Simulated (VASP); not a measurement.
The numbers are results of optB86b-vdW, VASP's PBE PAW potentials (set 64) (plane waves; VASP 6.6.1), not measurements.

Input for VASP

POSCAR:
```
CsPbCl3
1
    5.6100000000     0.0000000000     0.0000000000
    0.0000000000     5.6100000000     0.0000000000
    0.0000000000     0.0000000000     5.6100000000
Cs Pb Cl
1 1 3
Direct
  0.0000000000   0.0000000000   0.0000000000
  0.5000000000   0.5000000000   0.5000000000
  0.5000000000   0.0000000000   0.5000000000
  0.0000000000   0.5000000000   0.5000000000
  0.5000000000   0.5000000000   0.0000000000
```

### KPOINTS
```
Automatic mesh
0
Gamma
4 4 4
0 0 0
```

**INCAR**
```
! general
SYSTEM  =CsPbCl3
PREC    =Accurate
ENCUT   =520
LREAL   =.FALSE.
LASPH   =.TRUE.   ! aspherical one-centre terms

! electronic loop
EDIFF   =1E-6   ! SCF stop (eV)
NELM    =100   ! most electronic steps
ALGO    =Normal
LMAXMIX =4   ! l cut-off of mixed one-centre charges

! smearing
ISMEAR  =0
SIGMA   =0.05   ! width (eV)

! functional
GGA     =MK
LUSE_VDW=.TRUE.
AGGAC   =0.0
PARAM1  =0.1234
PARAM2  =1.0

! ions
IBRION  =2   ! conjugate gradients
NSW     =60   ! most ionic steps
ISIF    =3
EDIFFG  =-0.02   ! ionic stop

! output
LWAVE   =.FALSE.
LCHARG  =.FALSE.
```

POTCAR, in this order: Cs_sv Pb_d Cl (PBE.64 set). Program: vasp_std.

The run wrote:

### OSZICAR
```
       N       E                     dE             d eps       ncg     rms          rms(c)
DAV:   1     0.427351948995E+03    0.42735E+03   -0.19515E+04   520   0.154E+03
DAV:   2     0.410637800608E+02   -0.38629E+03   -0.37859E+03   664   0.347E+02
DAV:   3    -0.540058033677E+01   -0.46464E+02   -0.46070E+02   616   0.132E+02
DAV:   4    -0.740688718520E+01   -0.20063E+01   -0.20010E+01   704   0.352E+01
DAV:   5    -0.746649021088E+01   -0.59603E-01   -0.59553E-01   666   0.482E+00    0.505E+00
DAV:   6    -0.668230526868E+01    0.78418E+00   -0.17296E+00   728   0.137E+01    0.330E+00
DAV:   7    -0.664701170639E+01    0.35294E-01   -0.63859E-01   774   0.489E+00    0.177E+00
DAV:   8    -0.665901273682E+01   -0.12001E-01   -0.86794E-02   770   0.256E+00    0.278E-01
DAV:   9    -0.665713172752E+01    0.18810E-02   -0.21277E-02   750   0.119E+00    0.125E-01
DAV:  10    -0.665770080041E+01   -0.56907E-03   -0.22108E-03   642   0.318E-01    0.370E-02
DAV:  11    -0.665775325361E+01   -0.52453E-04   -0.12866E-04   718   0.998E-02    0.138E-02
DAV:  12    -0.665775635821E+01   -0.31046E-05   -0.19799E-05   718   0.605E-02    0.625E-03
DAV:  13    -0.665775582050E+01    0.53771E-06   -0.26571E-06   540   0.941E-03
   1 F= -.66577558E+01 E0= -.66577558E+01  d E =-.665776E+01
       N       E                     dE             d eps       ncg     rms          rms(c)
DAV:   1    -0.674345492490E+01   -0.85699E-01   -0.21928E+00   694   0.164E+01    0.162E+00
DAV:   2    -0.667349137807E+01    0.69964E-01   -0.15533E-01   682   0.387E+00    0.522E-01
DAV:   3    -0.666267591939E+01    0.10815E-01   -0.41320E-02   676   0.208E+00    0.228E-01
DAV:   4    -0.666235807615E+01    0.31784E-03   -0.16389E-03   780   0.370E-01    0.828E-02
DAV:   5    -0.666231824680E+01    0.39829E-04   -0.20748E-04   682   0.122E-01    0.299E-02
DAV:   6    -0.666231301088E+01    0.52359E-05   -0.16643E-05   568   0.390E-02    0.622E-03
DAV:   7    -0.666231221372E+01    0.79716E-06   -0.14456E-06   464   0.157E-02
   2 F= -.66623122E+01 E0= -.66623122E+01  d E =-.455639E-02
```

File OUTCAR:
```
------------------------ aborting loop because EDIFF is reached ----------------------------------------
  FORCE on cell =-STRESS in cart. coord.  units (eV):
  Direction    XX          YY          ZZ          XY          YZ          ZX
  --------------------------------------------------------------------------------------
  Total        0.0685004      0.0685004      0.0685004     -0.0000000      0.0000000     -0.0000000
  in kB        0.6122223      0.6122223      0.6122223     -0.0000000      0.0000000     -0.0000000
  external PRESSURE =       0.6122223 kB  Pullay stress =       0.0000000 kB
  volume of cell :      179.26
      direct lattice vectors                 reciprocal lattice vectors
     5.638516499  0.000000000  0.000000000     0.177351614 -0.000000000  0.000000000
     0.000000000  5.638516499  0.000000000     0.000000000  0.177351614  0.000000000
    -0.000000000  0.000000000  5.638516499    -0.000000000 -0.000000000  0.177351614
 POSITION                                       TOTAL-FORCE (eV/Angst)
 -----------------------------------------------------------------------------------
      0.00000      0.00000      0.00000         0.000000      0.000000      0.000000
      2.81926      2.81926      2.81926        -0.000000      0.000000      0.000000
      2.81926      0.00000      2.81926         0.000000      0.000000      0.000000
     -0.00000      2.81926      2.81926        -0.000000      0.000000      0.000000
      2.81926      2.81926      0.00000         0.000000      0.000000      0.000000
 -----------------------------------------------------------------------------------
    total drift:                                0.000000     -0.000000     -0.000000
  FREE ENERGIE OF THE ION-ELECTRON SYSTEM (eV)
  ---------------------------------------------------
  free  energy   TOTEN  =        -6.6623122137 eV

  energy  without entropy=       -6.6623122137  energy(sigma->0) =       -6.66231221

 reached required accuracy - stopping structural energy minimisation
```
(Selected blocks of OUTCAR.)

File CONTCAR:
```
CsPbCl3
   1.00000000000000
     5.6385164994988006    0.0000000000000000    0.0000000000000000
     0.0000000000000000    5.6385164994988006    0.0000000000000000
    -0.0000000000000000    0.0000000000000000    5.6385164994988006
  Cs              Pb              Cl
     1     1     3
Direct
     0.0000000000000000    0.0000000000000000    0.0000000000000000
     0.5000000000000000    0.5000000000000000    0.5000000000000000
     0.5000000000000000    0.0000000000000000    0.5000000000000000
     0.0000000000000000    0.5000000000000000    0.5000000000000000
     0.5000000000000000    0.5000000000000000    0.0000000000000000
```

The compound is CsPbCl3 in the cubic perovskite structure, the ideal cubic form; the compound distorts at low or room temperature. This run relaxes it. Symmetry was kept, so distortions that lower it aren't found. The start is an ideal cubic cell with a = 5.61 Å, not yet relaxed at this level.
